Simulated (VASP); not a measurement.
Energy against volume of IrO₂ (rutile). These are AM05 GGA, VASP's PBE PAW potentials (set 64) (plane waves; VASP) values and carry that method's errors. Run with 520 eV cut-off, 7×7×10 Γ-centred mesh, first-order Methfessel-Paxton smearing of 0.10 eV, potentials Ir O.

Shape and ions are relaxed at each volume.

| V (Å³/atom) | E (eV/atom) |
|---|---|
| 10.269 | -7.35862 |
| 10.587 | -7.36854 |
| 10.904 | -7.36108 |
| 11.222 | -7.33904 |

Problem. Fit these four points and predict the energy of the run at 9.951 Å³/atom.

Solution. A cubic in V^(−2/3), the third-order Birch-Murnaghan form, passes through the four points with V0 = 10.60 Å³/atom and B0 = 290 GPa, and gives -7.3279 eV/atom there. The run gave -7.3281 eV/atom, -0.2 meV/atom from the fit; all five points give B0 = 289 GPa.

The compound is IrO2 in the rutile structure. It was relaxed first.
